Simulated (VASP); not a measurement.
Here is the system:

```
CELL_PARAMETERS angstrom
      3.81527     0.00000     0.00000
      0.00000     3.81527     0.00000
      0.00000     0.00000     3.77750
ATOMIC_POSITIONS crystal
  Cu 0.00000 0.50000 0.50000
  Cu 0.50000 0.00000 0.50000
  Cu 0.50000 0.50000 0.00000
  Au 0.00000 0.00000 0.00000
```

Calculation: PBE GGA, VASP's PBE PAW potentials (set 64) (plane waves; VASP 6.6.1). Run with 480 eV cut-off, 8×8×8 Γ-centred mesh, first-order Methfessel-Paxton smearing of 0.10 eV, potentials Cu Au.

Question: Give the stress tensor in GPa (positive for a compressed cell).

Answer: 
```
-2.22   0.00   0.00
 0.00  -2.22   0.00
 0.00   0.00  -1.66
```
The pressure is its mean diagonal, -2.03 GPa.

The compound is Cu3Au in the L1_2 structure. This cell was strained or had an atom moved on purpose.
